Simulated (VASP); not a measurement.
OSZICAR of a VASP run on Sn (beta):

### OSZICAR
```
       N       E                     dE             d eps       ncg     rms          rms(c)
DAV:   1     0.180004180591E+03    0.18000E+03   -0.12258E+04 17200   0.198E+03
DAV:   2     0.783752892605E+01   -0.17217E+03   -0.17018E+03 17216   0.390E+02
DAV:   3    -0.714094752053E+01   -0.14978E+02   -0.14847E+02 19760   0.126E+02
DAV:   4    -0.753690565952E+01   -0.39596E+00   -0.39483E+00 19728   0.226E+01
DAV:   5    -0.755110777696E+01   -0.14202E-01   -0.14201E-01 22830   0.372E+00    0.260E+00
DAV:   6    -0.753146155624E+01    0.19646E-01   -0.32282E-02 22438   0.290E+00    0.146E+00
DAV:   7    -0.752503993995E+01    0.64216E-02   -0.22474E-02 22240   0.235E+00    0.164E-01
DAV:   8    -0.752492667033E+01    0.11327E-03   -0.23379E-03 19890   0.715E-01    0.325E-02
DAV:   9    -0.752493632557E+01   -0.96552E-05   -0.65527E-05 21214   0.863E-02    0.141E-02
DAV:  10    -0.752493381201E+01    0.25136E-05   -0.77352E-06 20730   0.382E-02    0.278E-03
DAV:  11    -0.752493375344E+01    0.58573E-07   -0.38620E-07  9306   0.931E-03
   1 F= -.75249338E+01 E0= -.75248774E+01  d E =-.169204E-03
```

Q: Which electronic solver shows in the log?

A: It is blocked Davidson (ALGO = Normal, or the opening steps of other solvers). The INCAR had ALGO = Normal.

Q: Can the final energy be trusted as converged?

A: Self-consistency was reached. It stopped with EDIFF = 1E-6, NELM = 100 (PBE GGA, plane waves, VASP's PBE PAW potentials (set 64)).

The crystal is Sn in the beta structure, with the tetragonal cell strained slightly to an orthorhombic one and one atom shifted slightly off its ideal site, which together lower the symmetry to C2/m. The cell was not relaxed at this level. The run is one of a series of settings (ENCUT = 350 against the base run), some of them coarse on purpose.
